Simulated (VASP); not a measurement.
# Adsorption of CH3OH on Si(100), buckled dimers, part 6 of 11

Does CH3OH stick to Si(100), buckled dimers, and does it stay whole? The molecule starts over a lower dimer atom site, upright.

VASP 6.6.1, plane waves and PAW; the level of theory is named at each step.

So far. Step 4 (The free molecule): Energy at zero smearing: -30.26659 eV. Step 6 (Going on with the relaxation): The run ended after 35 ionic steps, 0.042 eV below its first step, once the forces on the free atoms met EDIFFG = -0.05.

## 7. Potential and states with the molecule

Level of this step: PBE with D3(BJ); plane waves and PAW (Si, H, C, O) (VASP).

A static run like the clean slab's shows how the vacuum level shifts, by charge transfer, by any dipole of the adsorbate and by the slab's own rearrangement.

File INCAR:

```
SYSTEM = Si24H12CO
PREC = Normal
ENCUT = 400
EDIFF = 1E-06
NELM = 120
ISMEAR = 0
SIGMA = 0.05
LREAL = Auto
ALGO = Fast
GGA = PE
IVDW = 12
NBANDS = 88
LORBIT = 11
LWAVE = .FALSE.
LCHARG = .TRUE.
KPAR = 4
NCORE = 2
IDIPOL = 3
LDIPOL = .TRUE.
DIPOL = 0.5 0.5 0.449
LVHAR = .TRUE.
LVACPOTAV = .TRUE.
NEDOS = 1500
```

File POSCAR:

```
Si24H12CO
1.0
    7.7074639149      0.0000000000      0.0000000000
    0.0000000000      7.7074639149      0.0000000000
    0.0000000000      0.0000000000     26.4012189265
Si H C O
24 12 1 1
Direct
    0.0000000000      0.0000000000      0.3220597500
    0.5000000000      0.0000000000      0.3220597500
    0.0000000000      0.5000000000      0.3220597500
    0.5000000000      0.5000000000      0.3220597500
    0.2500000000      0.0000000000      0.3736672200
    0.7500000000      0.0000000000      0.3736672200
    0.2500000000      0.5000000000      0.3736672200
    0.7500000000      0.5000000000      0.3736672200
    0.2491916210      0.2491611426      0.4224882167
    0.7544143356      0.2504914493      0.4224026545
    0.2491941628      0.7489267536      0.4274660941
    0.7515313279      0.7511485307      0.4274622534
    0.0012678151      0.2548360530      0.4736363338
    0.5023449819      0.2470443686      0.4701372638
    0.0002164193      0.7502428885      0.4817540743
    0.5004146535      0.7503187035      0.4798340588
    0.0167876567      0.0131143270      0.5295402916
    0.4850092949      0.0116196523      0.5281161282
    0.9881700681      0.4895029854      0.5317922550
    0.5105536422      0.4833336498      0.5249165506
    0.2526983599      0.0789147714      0.5847627043
    0.7497212019      0.1240630871      0.5566910394
    0.2542281348      0.3842360833      0.5646609350
    0.7404114058      0.4174772021      0.5833606064
    0.0000000000      0.1430561400      0.2840777900
    0.0000000000      0.8569438600      0.2840777900
    0.5000000000      0.1430561400      0.2840777900
    0.5000000000      0.8569438600      0.2840777900
    0.0000000000      0.6430561400      0.2840777900
    0.0000000000      0.3569438600      0.2840777900
    0.5000000000      0.6430561400      0.2840777900
    0.5000000000      0.3569438600      0.2840777900
    0.0904162962      0.4493504513      0.6715928772
    0.4422343952      0.4795523990      0.6322386219
    0.2550314438      0.2868941714      0.6816268612
    0.2806701628      0.5034760218      0.7082420672
    0.2298925736      0.4263299889      0.6765980584
    0.3127389398      0.4869810615      0.6300740748
```

File KPOINTS:

```
Automatic mesh
0
Gamma
3 3 1
0 0 0
```

PAW data sets: Si, H, C and O (PBE family, release 64).

The run is started by

```console
$ mpirun -np 8 vasp_std
```

What it wrote:

```text
[... set-up lines as in an earlier step ...]
 entering main loop
       N       E                     dE             d eps       ncg     rms          rms(c)
DAV:   1     0.558260248679E+03    0.55826E+03   -0.33291E+04   880   0.795E+02
DAV:   2    -0.106661375887E+03   -0.66492E+03   -0.63931E+03  1232   0.179E+02
DAV:   3    -0.186698083514E+03   -0.80037E+02   -0.79148E+02  1144   0.627E+01
DAV:   4    -0.189343942049E+03   -0.26459E+01   -0.26348E+01  1200   0.130E+01
DAV:   5    -0.189460582364E+03   -0.11664E+00   -0.11659E+00  1336   0.263E+00    0.212E+01
RMM:   6    -0.183529828238E+03    0.59308E+01   -0.67401E+00  1015   0.519E+00    0.121E+01
RMM:   7    -0.181715860227E+03    0.18140E+01   -0.83010E+00  1069   0.600E+00    0.270E+00
RMM:   8    -0.181583172334E+03    0.13269E+00   -0.82653E-01  1165   0.239E+00    0.101E+00
RMM:   9    -0.181560981660E+03    0.22191E-01   -0.23035E-01  1191   0.117E+00    0.442E-01
RMM:  10    -0.181558713316E+03    0.22683E-02   -0.52137E-02  1285   0.579E-01    0.285E-01
RMM:  11    -0.181553976487E+03    0.47368E-02   -0.18042E-02  1152   0.319E-01    0.119E-01
RMM:  12    -0.181554710055E+03   -0.73357E-03   -0.66764E-03  1264   0.185E-01    0.966E-02
RMM:  13    -0.181556805294E+03   -0.20952E-02   -0.34934E-03  1185   0.126E-01    0.591E-02
RMM:  14    -0.181558762797E+03   -0.19575E-02   -0.15927E-03  1199   0.866E-02    0.377E-02
RMM:  15    -0.181560529830E+03   -0.17670E-02   -0.74254E-04  1214   0.600E-02    0.232E-02
RMM:  16    -0.181561332754E+03   -0.80292E-03   -0.21010E-04  1288   0.341E-02    0.157E-02
RMM:  17    -0.181561662781E+03   -0.33003E-03   -0.81008E-05  1187   0.208E-02    0.778E-03
RMM:  18    -0.181561940540E+03   -0.27776E-03   -0.32942E-05  1152   0.123E-02    0.346E-03
RMM:  19    -0.181562058569E+03   -0.11803E-03   -0.18843E-05  1092   0.797E-03    0.246E-03
RMM:  20    -0.181562158403E+03   -0.99833E-04   -0.11257E-05  1054   0.575E-03    0.109E-03
RMM:  21    -0.181562196380E+03   -0.37977E-04   -0.42674E-06   967   0.358E-03    0.103E-03
RMM:  22    -0.181562234787E+03   -0.38407E-04   -0.26716E-06   910   0.254E-03    0.554E-04
RMM:  23    -0.181562248632E+03   -0.13845E-04   -0.83222E-07   870   0.168E-03    0.398E-04
RMM:  24    -0.181562255191E+03   -0.65597E-05   -0.46287E-07   812   0.120E-03    0.167E-04
RMM:  25    -0.181562256107E+03   -0.91548E-06   -0.13335E-07   713   0.877E-04
 [... a notice as in an earlier step ...]

   1 F= -.18803037E+03 E0= -.18803037E+03  d E =-.118614E-10
```

Elapsed: 1.8 min, on 8 MPI ranks of AMD EPYC 7R43, shared host; peak memory 3.7 GiB; 14 min of CPU time.

OUTCAR, selected parts (step 7):

```text
   NELECT =     118.0000    total number of electrons

 dipolmoment           0.000000      0.000000     -0.463274 electrons x Angstroem

 E-fermi :  -1.0159

 k-point     1 :       0.0000    0.0000    0.0000
  band No.  band energies     occupation
    ...
     55      -1.7596      2.00000
     56      -1.7098      2.00000
     57      -1.6744      2.00000
     58      -1.5042      2.00000
     59      -1.4328      2.00000
     60      -0.6710      0.00000
     61      -0.0113      0.00000
     62       0.0652      0.00000
     63       0.2058      0.00000
     64       0.4649      0.00000
    ...

 Edisp (eV)   -6.46811

  Total      -6.60742     4.20500    -6.57917    -0.07929     0.34743    -0.17071
  in kB      -6.74988     4.29566    -6.72101    -0.08100     0.35492    -0.17439
  external pressure =       -3.06 kB  Pullay stress =        0.00 kB

 POSITION                                       TOTAL-FORCE (eV/Angst)
 -----------------------------------------------------------------------------------
      0.00000      0.00000      8.50277        -0.021258     -0.185750     -0.332466
      3.85373      0.00000      8.50277         0.007172     -0.115386     -0.270077
      0.00000      3.85373      8.50277        -0.018336      0.155294     -0.318067
      3.85373      3.85373      8.50277         0.005592      0.141750     -0.286325
      1.92687      0.00000      9.86527        -0.125226     -0.418973     -0.304993
      5.78060      0.00000      9.86527         0.160312     -0.296444     -0.321167
      1.92687      3.85373      9.86527        -0.035776      0.289032     -0.302503
      5.78060      3.85373      9.86527         0.054726      0.404738     -0.299017
      1.92064      1.92040     11.15420         0.002616     -0.001379      0.007843
      5.81462      1.93065     11.15194        -0.020279      0.002305     -0.012084
      1.92066      5.77233     11.28563         0.006321     -0.010262      0.005676
      5.79240      5.78945     11.28552        -0.010211     -0.016152      0.001848
      0.00977      1.96414     12.50458        -0.004488      0.007149      0.000794
      3.87181      1.90409     12.41220         0.008430     -0.000284      0.004897
      0.00167      5.78247     12.71889        -0.005746     -0.015823      0.002065
      3.85693      5.78305     12.66820         0.004158     -0.007038      0.016078
      0.12939      0.10108     13.98051        -0.011081     -0.001739      0.002438
      3.73819      0.08956     13.94291         0.002192     -0.013103     -0.002839
      7.61629      3.77283     14.03996        -0.011563      0.004839     -0.003611
      3.93507      3.72528     13.85844        -0.010635     -0.000079     -0.004631
      1.94766      0.60823     15.43845         0.006486      0.011173     -0.008308
      5.77845      0.95621     14.69732        -0.009827      0.008819     -0.009175
      1.95945      2.96149     14.90774         0.004969      0.000124     -0.015816
      5.70669      3.21769     15.40143        -0.007896      0.004702     -0.019862
[...]
-----------------------------------------------------------------------------------
    total drift:                               -0.009488     -0.011594      0.031064

  FREE ENERGIE OF THE ION-ELECTRON SYSTEM (eV)
  ---------------------------------------------------
  free  energy   TOTEN  =      -188.0303685423 eV

  energy  without entropy=     -188.0303685423  energy(sigma->0) =     -188.03036854

 vacuum level on the upper side and lower side of the slab         2.497         3.908

[... 6 parts as in an earlier step ...]

[... 10 further parts left out ...]
```

Numbers from this step:

* electronic cycles: 25
* Fermi energy: -1.016 eV
* dipole moment: 0, 0, -0.4633 e·Å
* vacuum levels: 2.497, 3.908 eV
* ionisation potentials of the upper and lower face: 3.737, 5.148 eV
* electron affinities of the upper and lower face: 3.168, 4.579 eV

The density of states has structure finer than the step of the table below, so its rows give means over 0.5 eV, whole bins alone (the curve runs from -12.0 to 6.31 eV). Peaks (eV: height): total -2.09: 27.7, 3.32: 29.8, 3.70: 28.5, 4.69: 28.3; Si s -9.24: 8.32, -8.62: 6.53, -8.43: 8.56, -6.38: 5.46; Si p -2.09: 8.94, -1.59: 8.80, -1.34: 7.18, -0.91: 9.80; H s -7.75: 2.78, -6.13: 2.49, -4.70: 2.77, -3.77: 1.96; C p -10.05: 0.722, -7.75: 2.64, -6.13: 1.76, -4.64: 0.653.

Means over bins of 0.062 eV. The density of states by energy, zero at the valence-band top; means over each step; values in states/eV/cell:

```tsv
energy (eV)	total	Si s	Si p	H s	C p	O p
-11.5	0.682	0.282	0.00642	0.00288	6.7e-4	0.00503
-11.0	3.32	1.35	0.0519	0.0177	0.00507	0.0405
-10.5	5.54	1.84	0.116	0.230	0.0715	0.536
-10.0	7.81	2.14	0.159	0.587	0.249	1.05
-9.5	8.98	3.32	0.290	0.250	0.165	0.368
-9.0	7.98	2.80	0.264	0.290	0.212	0.500
-8.5	12.2	4.66	0.556	0.514	0.0838	0.179
-8.0	8.83	2.45	0.359	0.801	0.496	0.625
-7.5	9.12	2.58	0.486	0.663	0.560	0.609
-7.0	4.22	1.36	0.356	0.275	0.0790	0.0377
-6.5	7.78	2.31	0.757	0.638	0.212	0.0405
-6.0	12.1	2.74	1.41	1.10	0.649	0.313
-5.5	7.81	1.94	1.11	0.437	0.109	0.145
-5.0	6.38	1.21	0.957	0.522	0.103	0.242
-4.5	9.04	1.01	1.11	1.13	0.265	1.18
-4.0	9.01	0.830	1.73	1.17	0.0504	0.287
-3.5	12.3	0.942	3.22	0.579	0.00610	0.0649
-3.0	15.1	0.644	4.49	0.470	0.00603	0.0763
-2.5	14.3	0.435	4.52	0.657	0.00503	0.0485
-2.0	19.9	0.597	6.46	1.00	0.00628	0.0614
-1.5	20.0	0.369	6.87	0.981	0.00785	0.0428
-1.0	11.7	0.161	4.27	0.437	0.00577	0.0295
-0.5	8.35	0.212	2.92	0.198	0.00578	0.0216
0.0	5.80	0.259	1.89	0.0344	0.00910	0.00911
0.5	1.31	0.120	0.257	0.00313	0.00145	0.00423
1.0	3.04	0.146	0.757	0.0146	0.00170	0.00294
1.5	3.43	0.293	0.449	0.0260	0.0116	0.0187
2.0	10.7	1.16	1.35	0.130	0.0317	0.0400
2.5	15.9	1.64	2.23	0.208	0.0271	0.0475
3.0	17.2	1.61	2.50	0.193	0.0277	0.0640
3.5	23.1	1.44	3.50	0.265	0.0574	0.0575
4.0	21.2	1.06	3.46	0.213	0.0518	0.0727
4.5	17.9	1.05	3.15	0.157	0.0511	0.0500
5.0	2.49	0.149	0.484	0.0191	0.00475	0.00677
5.5	0	0	0	0	0	0
```

The planar average of the electrostatic potential oscillates, so the rows of the table below give means over windows of 1.41 Å about each position, cut where the curve ends. Its maxima inside the range that stand out by 2 % of the span (Å: eV): 9.1: -3.15, 10.6: -3.35, 11.9: -3.54, 13.3: -3.47, 17.3: 3.02. Its minima: 8.6: -7.17, 9.9: -7.75, 11.2: -7.70, 12.5: -7.39, 14.0: -8.61, 17.9: 2.04.

Zero at the Fermi level. Table of planar average of the electrostatic potential by height; means over each step:

height (Å), planar average of the electrostatic potential (eV) and a bar from the least value:
```
     0.70       4.92 ##############################
     2.11       4.92 ##############################
     3.52       4.92 ##############################
     4.93       4.92 ##############################
     6.34       4.61 #############################
     7.75      -0.94 ##############
     9.16      -5.53 #
    10.57      -5.74 #
    11.98      -5.68 #
    13.39      -5.90 
    14.80      -6.01 
    16.21       0.81 ###################
    17.62       2.45 #######################
    19.03       3.24 #########################
    20.44       3.51 ##########################
    21.85       3.51 ##########################
    23.26       3.51 ##########################
    24.67       3.91 ###########################
    26.08       4.92 ##############################
```

Density of states in the PAW spheres, an atom over height of the layer and energy from the Fermi level.

Values in states/eV, 12 rows by 16 columns, each cell a mean:
```
0.00 0.00 0.01 0.01 0.02 0.02 0.01 0.01 0.06 0.04 0.03 0.00 0.00 0.00 0.00 0.00
0.03 0.08 0.12 0.11 0.17 0.15 0.08 0.15 0.17 0.16 0.36 0.02 0.00 0.01 0.01 0.00
0.07 0.15 0.17 0.18 0.17 0.16 0.21 0.19 0.20 0.20 0.19 0.03 0.00 0.00 0.00 0.00
0.15 0.33 0.29 0.27 0.27 0.28 0.28 0.29 0.24 0.20 0.25 0.04 0.00 0.00 0.00 0.00
0.14 0.29 0.28 0.29 0.23 0.23 0.23 0.20 0.19 0.17 0.16 0.05 0.00 0.00 0.00 0.00
0.08 0.19 0.23 0.23 0.22 0.21 0.21 0.20 0.19 0.15 0.14 0.06 0.00 0.00 0.00 0.00
0.14 0.19 0.11 0.09 0.11 0.12 0.12 0.12 0.10 0.12 0.09 0.12 0.00 0.01 0.02 0.02
0.08 0.08 0.07 0.08 0.10 0.10 0.09 0.11 0.15 0.16 0.17 0.77 0.03 0.13 0.23 0.10
0.04 0.07 0.11 0.13 0.10 0.08 0.11 0.12 0.12 0.14 0.13 0.16 0.03 0.08 0.07 0.03
0.06 0.17 0.23 0.20 0.22 0.22 0.16 0.16 0.14 0.11 0.13 0.22 0.18 0.46 0.18 0.23
0.05 0.10 0.09 0.06 0.09 0.11 0.13 0.06 0.06 0.09 0.12 0.03 0.03 0.10 0.05 0.05
0.04 0.11 0.07 0.10 0.11 0.11 0.10 0.12 0.15 0.14 0.15 0.47 0.05 0.34 0.29 0.16
```
Columns: height of the layer (Å) from 7.5 to 18.7 (not evenly spaced); rows upwards: energy from the Fermi level (eV) from -7.9 to 0.5.

Force (size) by element, in eV/Å:

```tsv
element	atoms	mean	spread (r.m.s.)	least	largest
Si	24	0.146	0.192	0.008	0.533
H	12	0.234	0.143	0.030	0.356
C	1	0.029	0.000	0.029	0.029
O	1	0.018	0.000	0.018	0.018
```

The atoms with the largest values:

```tsv
atom	x, y, z (Å)	force (eV/Å)
Si5	1.93, 0.00, 9.87	-0.125, -0.419, -0.305
Si8	5.78, 3.85, 9.87	0.055, 0.405, -0.299
Si6	5.78, 0.00, 9.87	0.160, -0.296, -0.321
Si7	1.93, 3.85, 9.87	-0.036, 0.289, -0.303
Si1	0.00, 0.00, 8.50	-0.021, -0.186, -0.332
H27	3.85, 1.10, 7.50	-0.005, 0.112, 0.338
Si3	0.00, 3.85, 8.50	-0.018, 0.155, -0.318
H32	3.85, 2.75, 7.50	0.005, -0.110, 0.335
```

Valence density in the ca plane at fractional y = 0.480, with atoms of Si and H and O within 0.2 Å of it. It is the smooth field of the valence electrons, not physical close to the nuclei.

Values in e/Å³, 11 rows by 16 columns, each cell a mean:
```
0.3 0.4 0.1 0.0 0.1 0.3 0.3 0.2 0.0 0.0 0.0 0.0 0.0 0.0 0.0 0.0
0.3 0.5 0.3 0.1 0.0 0.2 0.4 0.4 0.1 0.0 0.0 0.0 0.0 0.0 0.0 0.0
0.1 0.3 0.2 0.1 0.0 0.1 0.3 0.3 0.3 0.0 0.0 0.0 0.0 0.0 0.0 0.0
0.2 0.5 0.3 0.1 0.0 0.1 0.4 0.4 0.2 0.0 0.0 0.0 0.0 0.0 0.0 0.0
0.3 0.4 0.1 0.0 0.1 0.3 0.4 0.3 0.1 0.0 0.0 0.0 0.0 0.0 0.0 0.0
0.2 0.3 0.1 0.0 0.1 0.2 0.3 0.2 0.4 0.1 0.0 0.0 0.0 0.0 0.0 0.0
0.3 0.5 0.2 0.1 0.1 0.3 0.4 0.2 1.8 0.7 0.1 0.0 0.0 0.0 0.0 0.0
0.2 0.4 0.3 0.1 0.0 0.1 0.4 0.4 4.3 1.8 1.1 0.2 0.0 0.0 0.0 0.0
0.2 0.3 0.3 0.1 0.0 0.1 0.3 0.3 0.9 1.1 1.2 0.1 0.0 0.0 0.0 0.0
0.3 0.5 0.2 0.1 0.1 0.2 0.4 0.2 0.1 0.7 0.5 0.0 0.0 0.0 0.0 0.0
0.2 0.3 0.1 0.0 0.1 0.3 0.3 0.2 0.0 0.2 0.1 0.0 0.0 0.0 0.0 0.0
```
Columns run along c (16.0 Å, from fractional 0.30 to 0.91 of the cell), rows up along a (7.7 Å). Atoms in or near the plane, at fractional coordinates: Si at (0.32, 0.00), Si at (0.32, 0.50), Si at (0.37, 0.25), Si at (0.37, 0.75), Si at (0.53, 0.99), Si at (0.52, 0.51), H at (0.63, 0.44), H at (0.71, 0.28), O at (0.63, 0.31).

Electrostatic potential energy in the ca plane at fractional y = 0.480, with atoms of Si and H and O within 0.2 Å of it. With pseudopotentials it is smooth inside the atoms' cores, unlike the true potential.

Ten even steps from '0' (-67 eV) to '9' (3 eV), each cell a mean:
```
02799999999984001699999999999999999999999999
47899999999997325899999999999999999999999999
88888899999999878889999999999999999999999999
98623689999999999866899999999999999999999999
97200389999999998622689999999999999999999999
97200389999999998611589999999999999999999999
98623689999999998755799999999999999999999999
88888899999998888888999999999999999999999999
46899999999985236899999999999999999999999999
02799999999971003899999999999999999999999999
01799999999971003899987899999999999999999999
14899999999985236899975799999999999999999999
78888999999998788999975799999999999999999999
98766899999999998888831389988999999999999999
98300489999999998678721276777899999999999999
97200289999999987568864663467999999999999999
98401489999999998778998874589999999999999999
98766899999999998889999987899999999999999999
78889999999998878999999987899999999999999999
14899999999997324899999987899999999999999999
01799999999984001699999999999999999999999999
```
Columns run along c (16.0 Å, from fractional 0.33 to 0.93 of the cell; values clipped at the 3rd and 97th percentile), rows up along a (7.7 Å). Atoms in or near the plane, at fractional coordinates: Si at (0.37, 0.25), Si at (0.37, 0.75), Si at (0.53, 0.99), Si at (0.52, 0.51), H at (0.63, 0.44), H at (0.71, 0.28), O at (0.63, 0.31).

The map of layer states is cut here 0.5 eV above the Fermi level, so it leaves out the states above that.

At the end the adsorbate's closest contact with the slab is O-Si at 1.95 Å, 0.91 Å to the side of the slab's atom, and its lowest atom lies 1.20 Å above the highest atom of the slab.

The vacuum level lies 3.74 eV above the highest filled level at the upper face; the two faces differ by 1.41 eV, the step that the slab's dipole of -0.463 e·Å makes.

VASP counts the dipole in electrons times Å, so a positive number points the physical dipole along −c.

The program found no field-free point at its default tolerance, but its printed level agrees with the flat part of the planar average.

## 8. Putting the energies together

This step: slab, PBE + D3(BJ); plane waves and PAW (VASP 6.6.1).

No new run; the numbers come from the runs before.

Numbers from this step:

```
adsorption energy                                        : -1.004 eV
highest filled level below the vacuum, with the molecule : 3.737 eV
shortest molecule-surface distance                       : 1.953 Å
nearest pair                                             : O-Si
change of that level's depth                             : -1.398 eV
ionisation potential at the upper face                   : 5.135 eV
```

Adsorption energy = -188.030 eV (slab with the molecule) less -156.760 eV (clean slab) less -30.267 eV (free molecule), all at zero smearing; the cell's area is 59.4 Å².

[end of part 6 of 11]

[Lines on the potential files, build, host, timing and source positions are cut from VASP's logs without a mark.]

[Logs are printed without paths, hosts, clocks, repeated set-up lines and the standing remarks that a program may print on its own settings, such as how far it seeks lower states.]

[Hosts, paths, dates, database ids (printed as entryN), source tags and the programs' standing remarks are cut or masked in the printed files.]

[Runs that stopped without an error message from VASP are left out.]

[In band tables of VASP the shares of atoms and orbitals are scaled to a sum of 1 inside the atoms' spheres.]
